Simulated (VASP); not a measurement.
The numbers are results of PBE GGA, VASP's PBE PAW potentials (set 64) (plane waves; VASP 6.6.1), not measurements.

VASP ran on this input.

INCAR:
```
# general
SYSTEM =WSi2
PREC   =Accurate
ENCUT  =400   # plane-wave cut-off (eV)
LREAL  =.False.
LASPH  =.True.   # aspherical one-centre terms

# electronic loop
EDIFF  =1E-6
NELM   =100
ALGO   =Normal
LMAXMIX=6

# smearing
ISMEAR =1   # Methfessel-Paxton
SIGMA  =0.1

# functional
GGA    =PE

# ions
ISIF   =2   # forces and stress, cell fixed

# output
LWAVE  =.False.
LCHARG =.False.
```

**KPOINTS**
```
K-points
0
gamma
12 12 12
```

**POSCAR**
```
WSi2
1
   -1.5995660000     1.6183030000     3.9922270000
    1.5995660000    -1.6183030000     3.9922270000
    1.5995660000     1.6183030000    -3.9922270000
Si W
2 1
Direct
  0.6650000000   0.6650000000   0.0000000000
  0.3350000000   0.3350000000   0.0000000000
 -0.0000000000   0.0304320000   0.0304320000
```

POTCAR, in this order: Si W_sv (PBE.64 set). Program: vasp_std.

The resulting files:

File OSZICAR:
```
       N       E                     dE             d eps       ncg     rms          rms(c)
DAV:   1     0.106714228733E+03    0.10671E+03   -0.96566E+03  8400   0.123E+03
DAV:   2    -0.220474906015E+02   -0.12876E+03   -0.12711E+03  9681   0.319E+02
DAV:   3    -0.256032225873E+02   -0.35557E+01   -0.34511E+01 11242   0.469E+01
DAV:   4    -0.256288192326E+02   -0.25597E-01   -0.25578E-01  9583   0.463E+00
DAV:   5    -0.256291354826E+02   -0.31625E-03   -0.31624E-03 11375   0.508E-01    0.244E+01
DAV:   6    -0.248605625705E+02    0.76857E+00   -0.48469E+00 10206   0.161E+01    0.817E+00
DAV:   7    -0.247746665847E+02    0.85896E-01   -0.37470E-01  9681   0.352E+00    0.450E+00
DAV:   8    -0.247508189798E+02    0.23848E-01   -0.57145E-02 10710   0.208E+00    0.318E-01
DAV:   9    -0.247502812790E+02    0.53770E-03   -0.17200E-03 10157   0.339E-01    0.181E-01
DAV:  10    -0.247501935804E+02    0.87699E-04   -0.41806E-04 10430   0.196E-01    0.425E-02
DAV:  11    -0.247501876336E+02    0.59468E-05   -0.48978E-05 10493   0.599E-02    0.154E-02
DAV:  12    -0.247501878093E+02   -0.17573E-06   -0.21271E-06  7368   0.117E-02
   1 F= -.24750188E+02 E0= -.24750261E+02  d E =0.218249E-03
```

File OUTCAR:
```
------------------------ aborting loop because EDIFF is reached ----------------------------------------
  FORCE on cell =-STRESS in cart. coord.  units (eV):
  Direction    XX          YY          ZZ          XY          YZ          ZX
  --------------------------------------------------------------------------------------
  Total        0.7365819     -0.0537478     -1.5606888      0.0000000      0.0000000      0.0000000
  in kB       28.5492319     -2.0832154    -60.4908475      0.0000000      0.0000000      0.0000000
  external PRESSURE =     -11.3416103 kB  Pullay stress =       0.0000000 kB
  volume of cell :       41.34
      direct lattice vectors                 reciprocal lattice vectors
    -1.599566000  1.618303000  3.992227000     0.000000000  0.308965626  0.125243379
     1.599566000 -1.618303000  3.992227000     0.312584789  0.000000000  0.125243379
     1.599566000  1.618303000 -3.992227000     0.312584789  0.308965626  0.000000000
 POSITION                                       TOTAL-FORCE (eV/Angst)
 -----------------------------------------------------------------------------------
      0.00000      0.00000      5.30966         0.494707     -0.000000      0.109496
      0.00000      0.00000      2.67479         0.494707      0.000000     -0.109496
      0.09736      0.00000      0.00000        -0.989415      0.000000      0.000000
 -----------------------------------------------------------------------------------
    total drift:                                0.000044     -0.000000      0.000000
  FREE ENERGIE OF THE ION-ELECTRON SYSTEM (eV)
  ---------------------------------------------------
  free  energy   TOTEN  =       -24.7501878093 eV

  energy  without entropy=      -24.7504060580  energy(sigma->0) =      -24.75026056
```
(Selected blocks of OUTCAR.)

The compound is WSi2 in the MoSi2 type structure. The cell was not relaxed at this level.
